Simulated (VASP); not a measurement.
An input for the unnamed code (written as the equivalent of a VASP run, and not itself run):

Unnamed-code input:
```yaml
crystal:
  lattice:
    - [3.8932628, 0.0000000, 0.0000000]
    - [0.0000000, 4.0100607, 0.0000000]
    - [0.0000000, 0.0000000, 4.0100607]
  atoms:
    - { symbol: Tl, position: [0.0000000, 0.0000000, 0.0000000] }
    - { symbol: Cl, position: [0.5000000, 0.5000000, 0.5000000] }
kpoints:
  mp_grid: { grid: [6, 6, 6] }
hamiltonian:
  xc: pbe
  pseudopotentials: { kind: paw }
scf:
  occupations: { method: gaussian, width: 0.05 }
  max_iter: 100
relax:
  max_steps: 30
  f_tol: 0.01
output: { forces: true, stress: true, eigenvalues: true }
```

Task: Translate this input to VASP (INCAR, KPOINTS, POSCAR, choice of POTCAR).

Result: One answer among several that fit: 
**INCAR**
```
SIGMA = 0.05   # width (eV)
PREC = Accurate
ENCUT = 480
IBRION = 2
LREAL = F   # projection in real space or not
GGA = PE   # PBE
LASPH = T
LCHARG = F
ISIF = 2
ISMEAR = 0
SYSTEM = TlCl
EDIFFG = -0.01   # ionic stop
ALGO = Normal   # blocked Davidson
EDIFF = 1E-7
LMAXMIX = 4   # l cut-off of mixed one-centre charges
LWAVE = F
NELM = 100
NSW = 30   # most ionic steps
```

KPOINTS:
```
Automatic mesh
0
Gamma
6 6 6
0 0 0
```

### POSCAR
```
TlCl
1
    3.8932627683     0.0000000000     0.0000000000
    0.0000000000     4.0100606514     0.0000000000
    0.0000000000     0.0000000000     4.0100606514
Tl Cl
1 1
Direct
  0.0000000000   0.0000000000   0.0000000000
  0.5000000000   0.5000000000   0.5000000000
```

POTCAR, in this order: Tl_d Cl (PBE.64 set). Program: vasp_std.

The two are equivalent in intent, not identical: each code has its own PAW files, so the cut-off isn't converted (ENCUT is set for VASP's; basis.ecutwfc is left out, and the unnamed code then takes the one that its files recommend); the unnamed code stops its SCF on the density residual and VASP on the energy change (EDIFF).

The compound is TlCl in the CsCl type structure. This cell was strained or had an atom moved on purpose.
